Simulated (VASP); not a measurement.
Calculation: LDA (Ceperley-Alder, Perdew-Zunger), VASP's LDA PAW potentials (set 64) (plane waves; VASP 6.6.1).

Input for VASP

INCAR:
```
ISMEAR = 0   ! Gaussian
LORBIT = 11
LREAL = F
PREC = Accurate
LMAXMIX = 6
SIGMA = 0.05   ! width (eV)
SYSTEM = HfTc
NELM = 100
LWAVE = F
EDIFF = 1E-7
LASPH = T   ! aspherical one-centre terms
ALGO = Normal
ICHARG = 11   ! fixed density
ENCUT = 400   ! plane-wave cut-off (eV)
LCHARG = F
```

File KPOINTS:
```
k-points along high-symmetry lines
15
Line-mode
Reciprocal
  0.000000   0.000000   0.000000 ! GAMMA
  0.000000   0.500000   0.000000 ! X

  0.000000   0.500000   0.000000 ! X
  0.500000   0.500000   0.000000 ! M

  0.500000   0.500000   0.000000 ! M
  0.000000   0.000000   0.000000 ! GAMMA

  0.000000   0.000000   0.000000 ! GAMMA
  0.500000   0.500000   0.500000 ! R

  0.500000   0.500000   0.500000 ! R
  0.000000   0.500000   0.000000 ! X

  0.500000   0.500000   0.500000 ! R
  0.500000   0.500000   0.000000 ! M
```

POSCAR:
```
HfTc
1
    3.1954123409     0.0000000000    -0.0000000000
   -0.0000000000     3.1954123409     0.0000000000
    0.0000000000     0.0000000000     3.1954123409
Hf Tc
1 1
Direct
  0.0000000000   0.0000000000   0.0000000000
  0.5000000000   0.5000000000   0.5000000000
```

POTCAR, in this order: Hf_pv Tc_pv (LDA.64 set). Program: vasp_std. Read from the step before: CHGCAR.

What VASP printed:

### OSZICAR
```
       N       E                     dE             d eps       ncg     rms          rms(c)
DAV:   1     0.156250925713E+03    0.15625E+03   -0.12106E+04  2820   0.122E+03
DAV:   2    -0.201050846557E+02   -0.17636E+03   -0.17419E+03  3358   0.351E+02
DAV:   3    -0.234020047783E+02   -0.32969E+01   -0.32170E+01  3407   0.492E+01
DAV:   4    -0.234265484887E+02   -0.24544E-01   -0.24540E-01  3200   0.457E+00
DAV:   5    -0.234269660336E+02   -0.41754E-03   -0.41753E-03  3648   0.449E-01
DAV:   6    -0.234269761389E+02   -0.10105E-04   -0.10106E-04  3289   0.562E-02
DAV:   7    -0.234269765302E+02   -0.39123E-06   -0.39149E-06  3608   0.794E-03
DAV:   8    -0.234269765442E+02   -0.14077E-07   -0.13797E-07  2691   0.129E-03
   1 F= -.23426977E+02 E0= -.23425922E+02  d E =-.211001E-02
```

File OUTCAR:
```
 val. band max:        8.6339090767   @ k =   0.3929   0.3929   0.0000

 cond. band min:       8.6561766679   @ k =   0.2143   0.2143   0.0000



 k-point     1 :       0.0000    0.0000    0.0000
  band No.  band energies     occupation
      1     -29.3504      2.00000
      2     -29.3504      2.00000
      3     -29.3504      2.00000
      4     -20.7481      2.00000
      5     -20.7481      2.00000
      6     -20.7481      2.00000
      7       1.3379      2.00000
      8       4.1476      2.00000
      9       4.1476      2.00000
     10       8.1392      2.00000
     11       8.1392      2.00000
     12       8.1392      2.00000
     13      11.9044      0.00000
     14      11.9044      0.00000
     15      15.5176      0.00000

 k-point     2 :       0.0000    0.0357    0.0000
  band No.  band energies     occupation
      1     -29.3517      2.00000
      2     -29.3499      2.00000
      3     -29.3499      2.00000
      4     -20.7545      2.00000
      5     -20.7482      2.00000
      6     -20.7482      2.00000
      7       1.3684      2.00000
      8       4.1621      2.00000
      9       4.1722      2.00000
     10       8.1352      2.00000
     11       8.1352      2.00000
     12       8.1488      2.00000
     13      11.8625      0.00000
     14      11.9183      0.00000
     15      15.3599      0.00000

 k-point     3 :       0.0000    0.0714    0.0000
  band No.  band energies     occupation
      1     -29.3569      2.00000
      2     -29.3488      2.00000
      3     -29.3488      2.00000
      4     -20.7733      2.00000
      5     -20.7485      2.00000
      6     -20.7485      2.00000
      7       1.4591      2.00000
      8       4.2055      2.00000
      9       4.2450      2.00000
     10       8.1238      2.00000
     11       8.1238      2.00000
     12       8.1774      2.00000
     13      11.7393      0.00000
     14      11.9588      0.00000
     15      14.9391      0.00000

...
```

The density is held fixed in this step, so its total energy and stress have no physical meaning. Unless said otherwise, spin-orbit coupling is left out, though it shifts the bands of the heavy elements here.

The structure comes from a computed database's HfTc entry (Pm-3m); how it stands against other phases isn't given here. It was relaxed first. The electron count is odd and the run is not spin-polarised, which forces a metal.
